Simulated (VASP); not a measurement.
Computed with LDA (Ceperley-Alder, Perdew-Zunger), VASP's LDA PAW potentials (set 64) (plane waves; VASP).

Input for VASP

KPOINTS:
```
Automatic mesh
0
Gamma
4 4 2
0 0 0
```

POSCAR:
```
I
1
    2.3950000000    -3.6350000000     0.0000000000
    2.3950000000     3.6350000000     0.0000000000
    0.0000000000     0.0000000000     9.7900000000
I
4
Direct
  0.8474090000   0.8494650000   0.8830720000
  0.6461080000   0.6467830000   0.3811350000
  0.3418950000   0.3433000000   0.6180600000
  0.1645880000   0.1604530000   0.1177330000
```

### INCAR
```
SYSTEM = I
PREC = Accurate
ENCUT = 300
EDIFF = 1E-6
NELM = 100
ALGO = Normal
LREAL = .FALSE.
LASPH = .TRUE.
ISMEAR = 1
SIGMA = 0.3
LMAXMIX = 4
LWAVE = .FALSE.
LCHARG = .FALSE.
ISIF = 2
```

POTCAR, in this order: I (LDA.64 set). Program: vasp_std.

Unless said otherwise, spin-orbit coupling is left out, though it shifts the bands of the heavy elements here.

**Question.** Predict the energy per atom (σ→0), pressure, largest force, band gap (on the k-mesh).

**Answer.** 
The energy per atom (σ→0) is -1.963 eV/atom. The band gap (on the k-mesh) is 1.03 eV and the pressure comes out as -1.84 GPa. The largest force is 0.288 eV/Å.

**OSZICAR**
```
...
DAV:   6    -0.791778151006E+01    0.21332E+00   -0.18407E-01   774   0.218E+00    0.621E+00
DAV:   7    -0.785089870275E+01    0.66883E-01   -0.43219E-01   756   0.331E+00    0.654E-01
DAV:   8    -0.784104240708E+01    0.98563E-02   -0.58352E-02   752   0.133E+00    0.334E-01
DAV:   9    -0.784110015855E+01   -0.57751E-04   -0.12890E-03   782   0.243E-01    0.132E-01
DAV:  10    -0.784110053430E+01   -0.37576E-06   -0.13018E-04   790   0.704E-02    0.243E-02
DAV:  11    -0.784109945508E+01    0.10792E-05   -0.98469E-06   882   0.198E-02    0.102E-02
DAV:  12    -0.784109934159E+01    0.11348E-06   -0.13942E-06   432   0.673E-03
   1 F= -.78410993E+01 E0= -.78501040E+01  d E =0.270138E-01
```

The structure is a typed I crystal. The cell was not relaxed at this level, atoms are displaced from their ideal sites. The run is one of a series of settings (ISMEAR = 1, SIGMA = 0.3 against the base run), some of them coarse on purpose.
